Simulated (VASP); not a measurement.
All values below come from LDA (Ceperley-Alder, Perdew-Zunger), VASP's LDA PAW potentials (set 64) (plane waves; VASP).

Input for VASP

INCAR:
```
NSW = 60   ! most ionic steps
EDIFFG = -0.02   ! ionic stop
PREC = Accurate
ISMEAR = 1   ! Methfessel-Paxton
EDIFF = 1E-6   ! SCF stop (eV)
LMAXMIX = 4
SYSTEM = TiS2
LREAL = F   ! projection in real space or not
SIGMA = 0.1   ! width (eV)
ENCUT = 520
LCHARG = F
IBRION = 2
ISIF = 3   ! ions, shape and volume
LASPH = T   ! aspherical one-centre terms
ALGO = Normal
LWAVE = F
NELM = 100   ! most electronic steps
```

### POSCAR
```
TiS2
1.0
  1.6554682877  -2.8673555250   0.0000000000
  1.6554682877   2.8673555250   0.0000000000
  0.0000000000   0.0000000000   5.4355355562
Ti S
1 2
Cart
  0.0000000000   0.0000000000   0.0000000000
  1.6554682877   0.9557870866   1.4243665452
  1.6554682877  -0.9557870866   4.0111690110
```

**KPOINTS**
```
Automatic mesh
0
Gamma
10 10 5
0 0 0
```

POTCAR, in this order: Ti_sv S (LDA.64 set). Program: vasp_std.

Task: What will the output report for the number of irreducible k-points (NKPTS), largest plane-wave count, number of space-group operations, FFT grid (NGX, NGY, NGZ)?

Result: 
number of irreducible k-points (NKPTS): 58
largest plane-wave count: 1410
number of space-group operations: 12
FFT grid (NGX, NGY, NGZ): 28 × 28 × 40

The compound is TiS2 in the 1T layered structure. It was relaxed first, which changed the volume by -10 %. The start is the result of an earlier pass.
